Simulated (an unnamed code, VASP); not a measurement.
# Al26CoN27 (Co_Al): VASP beside the unnamed code

Aim: how closely do two programs agree when they are given the same cell, functional and k mesh? Of the first pair: The structure shown is the start of the unnamed-code relaxation below; VASP solves that cell, so the two are compared at the walk's first step.

Main program and level: unnamed code; plane waves, with VASP 6.6.1 beside it; r2SCAN.

### Step 1. The structure

The cell holds 54 atoms: 26 Al, 27 N and 1 Co. Cell: a = 9.269 Å, b = 9.269 Å, c = 9.269 Å, α = 60.0°, β = 60.0°, γ = 60.0°. It derives from AlN (AlN (F-43m)). Nearest the centre at fractional (0.333, 0.667, 0.667): Co54 at 0.05 Å, N44 at 1.88 Å, N35 at 1.92 Å, N41 at 1.94 Å, N43 at 1.94 Å, Al9 at 3.05 Å, Al11 at 3.05 Å, Al25 at 3.05 Å. The cell carries charge +1.

Coordinates:

```
Al N Co
1.0
     0.00000    6.55419    6.55419
     6.55419    0.00000    6.55419
     6.55419    6.55419    0.00000
Al N Co
26 27 1
Direct
  0.00254 0.99575 0.00487
  0.99391 0.00188 0.33753
  0.99816 0.99611 0.67294
  0.99423 0.33235 0.00261
  0.99445 0.33855 0.33376
  0.99630 0.33328 0.66421
  0.00348 0.66261 0.00413
  0.00214 0.66186 0.33099
  0.00590 0.66749 0.66342
  0.33609 0.99756 0.00456
  0.33176 0.99734 0.33990
  0.33280 0.99458 0.67196
  0.33960 0.33291 0.99619
  0.33135 0.33483 0.33867
  0.33039 0.33698 0.66208
  0.33030 0.67320 0.99848
  0.33407 0.66100 0.33838
  0.66486 0.00659 0.99765
  0.66612 0.00300 0.32732
  0.67210 0.00164 0.66240
  0.66731 0.33503 0.00394
  0.66169 0.33154 0.33481
  0.66371 0.33315 0.66352
  0.66174 0.66475 0.00527
  0.66334 0.66293 0.33889
  0.66112 0.67180 0.66617
  0.08573 0.08661 0.08408
  0.08869 0.08116 0.41193
  0.07899 0.08052 0.75528
  0.07937 0.41959 0.07976
  0.08492 0.41965 0.41012
  0.08653 0.41407 0.75423
  0.08267 0.75447 0.08533
  0.08862 0.74489 0.41513
  0.07904 0.74771 0.75076
  0.41536 0.08044 0.08987
  0.41578 0.08048 0.41394
  0.41199 0.08160 0.75069
  0.41256 0.41500 0.08292
  0.41193 0.41786 0.41469
  0.42047 0.41093 0.74885
  0.41399 0.75581 0.07928
  0.41747 0.75174 0.41033
  0.41107 0.74896 0.75469
  0.75115 0.08089 0.08898
  0.74976 0.08956 0.41450
  0.74564 0.08110 0.75579
  0.74459 0.41842 0.08206
  0.74666 0.41427 0.42306
  0.75487 0.41795 0.74956
  0.74703 0.74960 0.08036
  0.74536 0.75472 0.41931
  0.75505 0.75232 0.74664
  0.33518 0.67143 0.66110
```

### Step 2. The unnamed code: relaxation, r2SCAN

The unnamed code runs on its PAW soft_1 files.

The two programs are compared at the cell with which this relaxation starts, whose forces are those of its first step.

The input, input.yaml:

```yaml
crystal:
  lattice:
    - [0.0, 6.55418986, 6.55418986]
    - [6.55418986, 0.0, 6.55418986]
    - [6.55418986, 6.55418986, 0.0]
  atoms:
    - { symbol: Al, position: [0.0, 0.0, 0.0] }
    - { symbol: "N", position: [0.08333333, 0.08333333, 0.08333333] }
    - { symbol: Al, position: [0.0, 0.0, 0.33333333] }
    - { symbol: "N", position: [0.08333333, 0.08333333, 0.41666667] }
    - { symbol: Al, position: [0.0, 0.0, 0.66666667] }
    - { symbol: "N", position: [0.08333333, 0.08333333, 0.75] }
    - { symbol: Al, position: [0.0, 0.33333333, 0.0] }
    - { symbol: "N", position: [0.08333333, 0.41666667, 0.08333333] }
    - { symbol: Al, position: [0.0, 0.33333333, 0.33333333] }
    - { symbol: "N", position: [0.08333333, 0.41666667, 0.41666667] }
    - { symbol: Al, position: [0.0, 0.33333333, 0.66666667] }
    - { symbol: "N", position: [0.08333333, 0.41666667, 0.75] }
    - { symbol: Al, position: [0.0, 0.66666667, 0.0] }
    - { symbol: "N", position: [0.08333333, 0.75, 0.08333333] }
    - { symbol: Al, position: [0.0, 0.66666667, 0.33333333] }
    - { symbol: "N", position: [0.08333333, 0.75, 0.41666667] }
    - { symbol: Al, position: [0.0, 0.66666667, 0.66666667] }
    - { symbol: "N", position: [0.08333333, 0.75, 0.75] }
    - { symbol: Al, position: [0.33333333, 0.0, 0.0] }
    - { symbol: "N", position: [0.41666667, 0.08333333, 0.08333333] }
    - { symbol: Al, position: [0.33333333, 0.0, 0.33333333] }
    - { symbol: "N", position: [0.41666667, 0.08333333, 0.41666667] }
    - { symbol: Al, position: [0.33333333, 0.0, 0.66666667] }
    - { symbol: "N", position: [0.41666667, 0.08333333, 0.75] }
    - { symbol: Al, position: [0.33333333, 0.33333333, 0.0] }
    - { symbol: "N", position: [0.41666667, 0.41666667, 0.08333333] }
    - { symbol: Al, position: [0.33333333, 0.33333333, 0.33333333] }
    - { symbol: "N", position: [0.41666667, 0.41666667, 0.41666667] }
    - { symbol: Al, position: [0.33333333, 0.33333333, 0.66666667] }
    - { symbol: "N", position: [0.41666667, 0.41666667, 0.75] }
    - { symbol: Al, position: [0.33333333, 0.66666667, 0.0] }
    - { symbol: "N", position: [0.41666667, 0.75, 0.08333333] }
    - { symbol: Al, position: [0.33333333, 0.66666667, 0.33333333] }
    - { symbol: "N", position: [0.41666667, 0.75, 0.41666667] }
    - { symbol: Co, position: [0.33333333, 0.66666667, 0.66666667], spin: 5.0 }
    - { symbol: "N", position: [0.41666667, 0.75, 0.75] }
    - { symbol: Al, position: [0.66666667, 0.0, 0.0] }
    - { symbol: "N", position: [0.75, 0.08333333, 0.08333333] }
    - { symbol: Al, position: [0.66666667, 0.0, 0.33333333] }
    - { symbol: "N", position: [0.75, 0.08333333, 0.41666667] }
    - { symbol: Al, position: [0.66666667, 0.0, 0.66666667] }
    - { symbol: "N", position: [0.75, 0.08333333, 0.75] }
    - { symbol: Al, position: [0.66666667, 0.33333333, 0.0] }
    - { symbol: "N", position: [0.75, 0.41666667, 0.08333333] }
    - { symbol: Al, position: [0.66666667, 0.33333333, 0.33333333] }
    - { symbol: "N", position: [0.75, 0.41666667, 0.41666667] }
    - { symbol: Al, position: [0.66666667, 0.33333333, 0.66666667] }
    - { symbol: "N", position: [0.75, 0.41666667, 0.75] }
    - { symbol: Al, position: [0.66666667, 0.66666667, 0.0] }
    - { symbol: "N", position: [0.75, 0.75, 0.08333333] }
    - { symbol: Al, position: [0.66666667, 0.66666667, 0.33333333] }
    - { symbol: "N", position: [0.75, 0.75, 0.41666667] }
    - { symbol: Al, position: [0.66666667, 0.66666667, 0.66666667] }
    - { symbol: "N", position: [0.75, 0.75, 0.75] }
  host:
    repeats: [3, 3, 3]
    atoms:
      - { symbol: Al, position: [0.0, 0.0, 0.0] }
      - { symbol: "N", position: [0.25, 0.25, 0.25] }
total_charge: 1
basis:
  ecutwfc: 500
  xc_grid: 2
hamiltonian:
  xc: r2scan
  pseudopotentials: { kind: paw, paw: { folder: soft_1 } }
kpoints:
  mp_grid: { grid: [1, 1, 1], shift: [0.25, 0.25, 0.25] }
magnetization:
  spin_polarized: true
  initial_magnetization: 5
  spin_locking: { lock_magnetization: hard }
scf:
  occupations: { method: fixed }
  max_iter: 100
output:
  forces: true
  charged_corrections:
    epsilon: 4.64
    static_epsilon: 8.51
    defect_position: [0.333333, 0.666667, 0.666667]
relax:
  f_tol: 0.02
  max_steps: 80
  random_displacement: { amplitude: 0.05, seed: 568 }
checkpoint:
  write: "../qp1_M5.relax.run"
  compress: false
  write_wavefunctions: true
  write_every: 100000
```

On the command line:

```
> dft run input.yaml --threads 4 --pin off --max-ram 7536MiB --backend cpu --events-out ev --progress --plain --runs-dir out
```

Numbers of over 12 decimals in the logs are rounded to 6 here.

What it wrote:

```text
Warning: This run holds its total moment fixed (magnetization.spin_locking.lock_magnetization: hard) and mixes its density by anderson or broyden (scf.mixing.algorithm, typed or taken by auto). Slabs with a fixed moment have converged under broyden above another state at the same moment, at the default mixing steps and at smaller ones, and under scf.lower_state_search: standard, light or off a state that such a mixer [...]
Engine: dft, aarch64-unknown-linux-gnu
Pseudopotentials: kind: paw
Pseudopotential: Al, paw, valence charge 3, recommended cutoff 500 eV (meta_gga), soft_1/Al.paw
Pseudopotential: N, paw, valence charge 5, recommended cutoff 500 eV (meta_gga), soft_1/N.paw
Pseudopotential: Co, paw, valence charge 17, recommended cutoff 500 eV (meta_gga), soft_1/Co.paw
Functional definition: r2SCAN
  parameter k0 = 0.174
  parameter k1 = 0.065
  parameter a1 = 4.9479
  exchange = r2scan_x(k0 = k0, k1 = k1, a1 = a1)
  correlation = r2scan_c
Crystal: 54 atoms, lattice volume = 563.102 Å³
Basis set: ecut = 500 eV, 14331 PW (Γ), exchange–correlation on 144×144×144 points (8 copies of the dense FFT grid, shifted against one another)
Bands: 171, of which v1, the nominal top of the filled ones, is band 115 counted from 1 (114 counted from 0)
Symmetry: 1 space group operations
k-points: 1
Non-local potential: Al, projectors of the file, l = 0: 2, l = 1: 2, l = 2: 1
Non-local potential: N, projectors of the file, l = 0: 2, l = 1: 2, l = 2: 1
Non-local potential: Co, projectors of the file, l = 0: 3, l = 1: 2, l = 2: 3, l = 3: 1
PAW form: soft (Blöchl's): semilocal exchange-correlation on the pseudo side does not see the compensation charge
PAW frozen core: Al, regenerated for the run's functional (the file was generated under x = pbe(κ = 0.804, μ = 0.219515), c = pbe(β = 0.066725))
PAW frozen core: N, regenerated for the run's functional (the file was generated under x = pbe(κ = 0.804, μ = 0.219515), c = pbe(β = 0.066725))
PAW frozen core: Co, regenerated for the run's functional (the file was generated under x = pbe(κ = 0.804, μ = 0.219515), c = pbe(β = 0.066725))
PAW one-centre angular grid: Al, 302 points (default); XC on 160 Gauss nodes
PAW one-centre angular grid: N, 302 points (default); XC on 160 Gauss nodes
PAW one-centre angular grid: Co, 590 points (default); XC on 160 Gauss nodes
Initial density: superposition of atomic densities (chi_scale 0.1, normalization cell, long waves kept (reshape's long-wave potential 0.26 eV rms))
Starting moments: Σ|m| = 5 μB on 1 of 54 sites
Initial wavefunctions: pseudopotential atomic-orbital guess
Functional: x = r2scan, c = r2scan; τ floored in thin density (d = 2e-4 eV/Å³)
SCF iter   1: F=—  HF=-29689.192375 eV  |F-HF|=—  |Δ(HF+E_count)|=         —  Δρ=1.36e-1 (↑7.16e-2 ↓1.36e-1)  dr2=1.89e2  dr2_τ=3.65e0  dr2_m=2.29e1  M=5.000 μB ∫|m|=5.010 μB  β_m=1.20  ethr=3.10e-3  ⟨swp⟩=5.0  Hψ=1093  notcnv=0  defer=100
preconditioner: auto → Resta (q_TF=auto, 2.348 Å⁻¹)  ε∞=3.5  [insulator: Δε(μ)=0.036 eV  Ē_g=14.699 eV  n_scr=136 (ndim 8)  ℏωp=23.3 eV  f_vac=0.000  ε∞_Penn≈3.5]
spin=Collinear: Resta preconditioning applied to the charge; magnetization (m = ρ↑ − ρ↓) channel mixes plain (no charge-response kernel on spin).
SCF iter   2: F=—  HF=-29656.427263 eV  |F-HF|=—  |Δ(HF+E_count)|=    3.28e1  Δρ=1.18e-1 (↑4.34e-2 ↓1.18e-1)  dr2=7.91e1  dr2_τ=5.24e-1  dr2_m=2.36e1  M=5.000 μB ∫|m|=5.554 μB  β_m=1.20  ethr=3.10e-3  ⟨swp⟩=3.5  Hψ=728  notcnv=0  defer=107  κ⁻¹=1.0e0(r=1)
SCF iter   3: F=—  HF=-29658.765825 eV  |F-HF|=—  |Δ(HF+E_count)|=    2.34e0  Δρ=2.84e-2 (↑2.76e-2 ↓2.84e-2)  dr2=2.06e1  dr2_τ=1.57e-1  dr2_m=8.12e-2  M=5.000 μB ∫|m|=5.223 μB  β_m=1.20  ethr=3.10e-3  ⟨swp⟩=4.0  Hψ=602  notcnv=0  defer=107  κ⁻¹=4.5e-2(r=2)
SCF iter   4: F=—  HF=-29658.623356 eV  |F-HF|=—  |Δ(HF+E_count)|=   1.42e-1  Δρ=7.83e-2 (↑1.55e-2 ↓7.83e-2)  dr2=3.79e1  dr2_τ=1.80e-1  dr2_m=7.76e0  M=5.000 μB ∫|m|=5.113 μB  β_m=1.20  ethr=3.10e-3  ⟨swp⟩=2.0  Hψ=531  notcnv=0  defer=107  κ⁻¹=1.2e-2(r=3)
SCF iter   5: F=—  HF=-29658.070908 eV  |F-HF|=—  |Δ(HF+E_count)|=   5.52e-1  Δρ=2.95e-2 (↑1.29e-2 ↓2.95e-2)  dr2=6.08e0  dr2_τ=4.73e-2  dr2_m=8.85e-1  M=5.000 μB ∫|m|=5.197 μB  β_m=1.20  ethr=3.10e-3  ⟨swp⟩=2.5  Hψ=597  notcnv=0  defer=104  κ⁻¹=2.9e-3(r=4)
[...]
atom  49  Al     0.00118201    -0.00317302     0.00326765
  atom  50  N      0.00019181     0.00104248    -0.00236601
  atom  51  Al    -0.00139094    -0.00095857     0.00236767
  atom  52  N      0.00055675     0.00071133    -0.00154764
  atom  53  Al    -0.00033084     0.00075251     0.00103257
  atom  54  N      0.00137263     0.00035841    -0.00127684
  max |Σ_I F_I| component: 1.63e-2 eV/Å
--- Charged-cell corrections in eV (Makov–Payne, q = +1.000 e, ε = 8.510) ---
  F (periodic)     = -29660.028763  (uncorrected; the corrections below are reported, never added to it)
  E_corr1          = +0.295917  (monopole, q²α_M/2εL)
  F Makov-Payne    = -29659.732846  (F + E_corr1; no measured alignment; for a localised charge, not one spread in a band: unchecked)
  no potential alignment in this run, which stands beside a crystal: run the host's input off dft write-host-input, and read the two finished runs by dft place-levels (neither reads a slab, a wire or a sheet, whose cell leaves a vacuum)
--- Band table (eV) ---
  k-point 0 ↑: bands = [... 111 lower, 6.5694, 6.7751, 6.7752, 6.8684, 7.1242, 7.1247, 12.0428, 12.0817, ... 52 higher]
  k-point 0 ↓: bands = [... 111 lower, 6.8258, 8.1021, 8.1021, 8.8698, 9.0007, 9.0017, 12.1012, 12.1326, ... 52 higher]
--- Relaxed structure (5 steps of the walk, 5 accepted, 0 SCFs on fresh bases) ---
  F+E_penalty+E_count = -29660.02876282 eV   max|allowed force component| = 4.419e-3 eV/Å
  atoms:
    - { symbol: Al, position: [-0.00150303, 0.000405704, 0.000935287] }
    - { symbol: N, position: [0.082563, 0.083449, 0.083949] }
    - { symbol: Al, position: [-0.00146395, 0.000331411, 0.333272] }
    - { symbol: N, position: [0.082477, 0.083421, 0.417228] }
    - { symbol: Al, position: [-0.00151919, 0.00389276, 0.665438] }
    - { symbol: N, position: [0.082444, 0.083457, 0.750794] }
    - { symbol: Al, position: [-0.00146753, 0.332776, 0.000851092] }
    - { symbol: N, position: [0.082479, 0.416718, 0.083931] }
    - { symbol: Al, position: [-0.000946668, 0.333318, 0.333833] }
    - { symbol: N, position: [0.082544, 0.416801, 0.417336] }
    - { symbol: Al, position: [-0.000911555, 0.333374, 0.667030] }
    - { symbol: N, position: [0.082522, 0.416790, 0.750744] }
    - { symbol: Al, position: [-0.00152909, 0.664929, 0.00440106] }
    - { symbol: N, position: [0.082444, 0.750266, 0.083968] }
    - { symbol: Al, position: [-0.000898835, 0.666495, 0.333880] }
    - { symbol: N, position: [0.082527, 0.750226, 0.417285] }
    - { symbol: Al, position: [-0.00184584, 0.665027, 0.665524] }
    - { symbol: N, position: [0.080829, 0.750758, 0.751276] }
    - { symbol: Al, position: [0.331554, 5.2536301806349606e-5, 0.000555339] }
    - { symbol: N, position: [0.415891, 0.083350, 0.083855] }
    - { symbol: Al, position: [0.330675, 0.00386347, 0.333265] }
    - { symbol: N, position: [0.416034, 0.083454, 0.417213] }
    - { symbol: Al, position: [0.330679, 0.00370903, 0.665442] }
    - { symbol: N, position: [0.415829, 0.083224, 0.750582] }
    - { symbol: Al, position: [0.330675, 0.332734, 0.00439325] }
    - { symbol: N, position: [0.416015, 0.416707, 0.083969] }
    - { symbol: Al, position: [0.332244, 0.333375, 0.333878] }
    - { symbol: N, position: [0.415974, 0.416793, 0.417290] }
    - { symbol: Al, position: [0.330765, 0.332418, 0.665517] }
    - { symbol: N, position: [0.416454, 0.415107, 0.751287] }
    - { symbol: Al, position: [0.330677, 0.664946, 0.00421344] }
    - { symbol: N, position: [0.415821, 0.750101, 0.083718] }
    - { symbol: Al, position: [0.330773, 0.665040, 0.332928] }
    - { symbol: N, position: [0.416466, 0.750773, 0.415617] }
    - { symbol: Co, position: [0.332235, 0.666565, 0.667124] }
    - { symbol: N, position: [0.415808, 0.750117, 0.750639] }
    - { symbol: Al, position: [0.665912, 0.000173599, 0.000684633] }
    - { symbol: N, position: [0.749179, 0.083432, 0.083931] }
    - { symbol: Al, position: [0.666172, 0.000414158, 0.333249] }
    - { symbol: N, position: [0.749208, 0.083450, 0.417295] }
    - { symbol: Al, position: [0.665799, 4.9014696579696704e-5, 0.666302] }
    - { symbol: N, position: [0.749083, 0.083355, 0.750662] }
    - { symbol: Al, position: [0.666153, 0.332762, 0.000928056] }
    - { symbol: N, position: [0.749201, 0.416816, 0.083954] }
    - { symbol: Al, position: [0.666089, 0.332779, 0.333278] }
    - { symbol: N, position: [0.749144, 0.416737, 0.417240] }
    - { symbol: Al, position: [0.669574, 0.332759, 0.665445] }
    - { symbol: N, position: [0.749167, 0.416722, 0.750802] }
    - { symbol: Al, position: [0.665795, 0.665808, 0.000559982] }
    - { symbol: N, position: [0.749083, 0.750160, 0.083857] }
    - { symbol: Al, position: [0.669550, 0.664945, 0.333281] }
    - { symbol: N, position: [0.749178, 0.750289, 0.417215] }
    - { symbol: Al, position: [0.669394, 0.664958, 0.665455] }
    - { symbol: N, position: [0.748954, 0.750090, 0.750581] }
```

Wall time 2.1 min (4 threads of Arm Neoverse V1, shared host); peak memory 1.9 GiB.

(Continued in part 2 of 3.)

[Lines on the potential files, build, host, timing and source positions are cut from VASP's logs without a mark.]

[Logs are printed without paths, hosts, clocks, repeated set-up lines and the standing remarks that a program may print on its own settings, such as how far it seeks lower states.]

[Hosts, paths, dates, database ids (printed as entryN), source tags and the programs' standing remarks are cut or masked in the printed files.]

[VASP runs that did not converge can be left out without a line of their own.]
